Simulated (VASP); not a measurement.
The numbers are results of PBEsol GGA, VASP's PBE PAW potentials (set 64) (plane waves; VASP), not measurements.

Input for VASP

### INCAR
```
! general
SYSTEM =Al2Pd2
PREC   =Accurate
ENCUT  =400
LREAL  =F
LASPH  =T
ICHARG =11

! electronic loop
EDIFF  =1E-7
NELM   =100
ALGO   =Normal
LMAXMIX=4

! smearing
ISMEAR =0
SIGMA  =0.05

! functional
GGA    =PS

! output
LWAVE  =F
LCHARG =F
LORBIT =11
```

File KPOINTS:
```
k-points along high-symmetry lines
12
Line-mode
Reciprocal
  0.000000   0.000000   0.000000 ! GAMMA
  0.000000   0.000000  -0.500000 ! T

  0.000000   0.000000  -0.500000 ! T
 -0.328125   0.328125  -0.500000 ! H_2

 -0.343750   0.328125  -0.187500 ! H_0
  0.000000   0.500000   0.500000 ! L

  0.000000   0.500000   0.500000 ! L
  0.000000   0.000000   0.000000 ! GAMMA

  0.000000   0.000000   0.000000 ! GAMMA
 -0.335937   0.335937   0.000000 ! S_0

 -0.335937   0.328125  -0.343750 ! S_2
 -0.500000   0.000000  -1.000000 ! F

 -0.500000   0.000000  -1.000000 ! F
  0.000000   0.000000   0.000000 ! GAMMA
```

POSCAR:
```
Al2Pd2
1
   -0.0000000000     2.0370830814     2.0370830814
    2.0370830814    -0.0000000000     2.0370830814
    7.5203539450     7.5203539450     0.6279783807
Pd Al
2 2
Direct
  0.0176155846   0.0176155846   0.9867883115
  0.9823844154   0.9823844154   0.2632116885
  0.0158910196   0.0158910196   0.4880817353
  0.9841089804   0.9841089804   0.7619182647
```

POTCAR, in this order: Pd Al (PBE.64 set). Program: vasp_std. Read from the step before: CHGCAR.

Output

File OSZICAR:
```
       N       E                     dE             d eps       ncg     rms          rms(c)
DAV:   1     0.964919321058E+02    0.96492E+02   -0.10358E+04  2872   0.109E+03
DAV:   2    -0.225431398526E+02   -0.11904E+03   -0.11459E+03  3217   0.239E+02
DAV:   3    -0.251297194006E+02   -0.25866E+01   -0.25644E+01  3590   0.369E+01
DAV:   4    -0.251490607497E+02   -0.19341E-01   -0.19333E-01  3489   0.316E+00
DAV:   5    -0.251493365052E+02   -0.27576E-03   -0.27575E-03  3547   0.386E-01
DAV:   6    -0.251493434329E+02   -0.69276E-05   -0.69269E-05  3587   0.571E-02
DAV:   7    -0.251493436434E+02   -0.21059E-06   -0.21080E-06  3501   0.973E-03
DAV:   8    -0.251493436489E+02   -0.54426E-08   -0.61274E-08  2904   0.169E-03
   1 F= -.25149344E+02 E0= -.25148384E+02  d E =-.191899E-02
```

### OUTCAR
```
 val. band max:        9.0889417160   @ k =   0.0000   0.3636   0.3636

 cond. band min:       9.1112104349   @ k =  -0.2138   0.2138   0.0000



 k-point     1 :       0.0000    0.0000    0.0000
  band No.  band energies     occupation
      1      -1.1773      2.00000
      2       1.2287      2.00000
      3       2.8476      2.00000
      4       4.2003      2.00000
      5       5.8591      2.00000
      6       6.2199      2.00000
      7       6.2199      2.00000
      8       6.2350      2.00000
      9       6.2350      2.00000
     10       7.2145      2.00000
     11       7.2145      2.00000
     12       7.6684      2.00000
     13       7.6684      2.00000
     14       8.2806      2.00000
     15      11.7191      0.00000
     16      20.0668      0.00000
     17      20.4501      0.00000

 k-point     2 :       0.0000    0.0000   -0.0455
  band No.  band energies     occupation
      1      -1.1752      2.00000
      2       1.2136      2.00000
      3       2.8677      2.00000
      4       4.2025      2.00000
      5       5.8604      2.00000
      6       6.2199      2.00000
      7       6.2199      2.00000
      8       6.2350      2.00000
      9       6.2350      2.00000
     10       7.2144      2.00000
     11       7.2144      2.00000
     12       7.6683      2.00000
     13       7.6683      2.00000
     14       8.2451      2.00000
     15      11.7601      0.00000
     16      19.9260      0.00000
     17      20.4498      0.00000

 k-point     3 :       0.0000    0.0000   -0.0909
  band No.  band energies     occupation
      1      -1.1691      2.00000
      2       1.1710      2.00000
      3       2.9250      2.00000
      4       4.2093      2.00000
      5       5.8646      2.00000
      6       6.2199      2.00000
      7       6.2199      2.00000
      8       6.2349      2.00000
      9       6.2349      2.00000
     10       7.2144      2.00000
     11       7.2144      2.00000
     12       7.6683      2.00000
...
```

The density is held fixed in this step, so its total energy and stress have no physical meaning. The crystal is a metal: the "val. band max" and "cond. band min" are only the sampled levels just below and above the Fermi level, and the small difference between them is no band gap.

The structure was generated: Al2Pd2 was put into an ordered model structure (R-3m), which need not be its known phase. It was relaxed first.
